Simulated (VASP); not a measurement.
A cell of CdSe (zinc blende) near equilibrium:

```xyz
2
Lattice="0.0000 3.0957 3.0957 3.0957 0.0000 3.0957 3.0957 3.0957 0.0000" Properties=species:S:1:pos:R:3 pbc="T T T"
Cd     3.0957     6.1913     3.0957
Se     1.5478     1.5478     1.5478
```

Level of theory: PBE GGA, VASP's PBE PAW potentials (set 64) (plane waves; VASP).

```
run               ΔE (meV/atom)    σxx    σyy    σzz  largest shear component, with its sign (GPa)  gap (eV)
----------------  -------------  -----  -----  -----  --------------------------------------------  --------
as it is                    0.0   0.32   0.32   0.32                                          0.00      0.50
after one change           -0.2  -0.07  -0.16  -0.16                                          0.00      0.47
```
Stress is in GPa, positive when the cell is compressed; gaps are those on the k-mesh, and 0.00 means metallic.

Q: What was changed between the two runs?
A. biaxial strain of +3.0 % in the xy plane
B. biaxial strain of +0.5 % in the yz plane
C. shear strain γ_xz = -2.0 %

A: B, biaxial strain of +0.5 % in the yz plane

The compound is CdSe in the zinc blende structure, whereas wurtzite is the usual form.
